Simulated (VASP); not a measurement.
A cell of EuO (rock salt) near the equilibrium of the frozen-4f calculation below, which makes the lattice clearly shorter than the measured one:

```xyz
2
Lattice="0.0000 2.4889 2.4889 2.4889 0.0000 2.4889 2.4889 2.4889 0.0000" Properties=species:S:1:pos:R:3 pbc="T T T"
Eu     0.0000     0.0000     0.0000
O      2.4889     2.4889     2.4889
```

All values below come from PBE GGA, VASP's PBE PAW potentials (set 64) (plane waves; VASP 6.6.1).

The 4f electrons are frozen in the core of the lanthanide potential, so 4f levels, which can set the real gap, and their magnetism are missing.

```csv
run,ΔE (meV/atom),σxx,σyy,σzz,"largest shear component, with its sign (GPa)",gap (eV)
as it is,0.0,-0.10,-0.10,-0.10,0.00,2.72
after one change,4.3,-3.21,-3.21,-3.21,0.00,2.79
```
Stress is in GPa, positive when the cell is compressed; gaps are those on the k-mesh, and 0.00 means metallic.

Which change was made?
A. uniaxial strain of -4.0 % along z
B. shear strain γ_xy = +3.0 %
C. isotropic strain of +1.0 %
D. uniaxial strain of +1.0 % along x

C, isotropic strain of +1.0 %

The compound is EuO in the rock salt structure.
